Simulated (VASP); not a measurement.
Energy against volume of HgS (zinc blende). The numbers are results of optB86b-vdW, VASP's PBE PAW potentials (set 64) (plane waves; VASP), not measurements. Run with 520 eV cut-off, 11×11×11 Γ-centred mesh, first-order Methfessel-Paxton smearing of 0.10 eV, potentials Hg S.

```csv
V (Å³/atom),E (eV/atom)
25.520,-0.20879
26.309,-0.21342
27.098,-0.20982
27.888,-0.19932
```

### Question
Fit these four points and predict the energy of the run at 24.731 Å³/atom.

### Answer
A cubic in V^(−2/3), the third-order Birch-Murnaghan form, passes through the four points with V0 = 26.34 Å³/atom and B0 = 55 GPa, and gives -0.1943 eV/atom there. The run gave -0.1943 eV/atom, -0.0 meV/atom from the fit; all five points give B0 = 55 GPa.

The compound is HgS in the zinc blende structure, metacinnabar; cinnabar is the stable form. It was relaxed first, which changed the volume by +5 %.
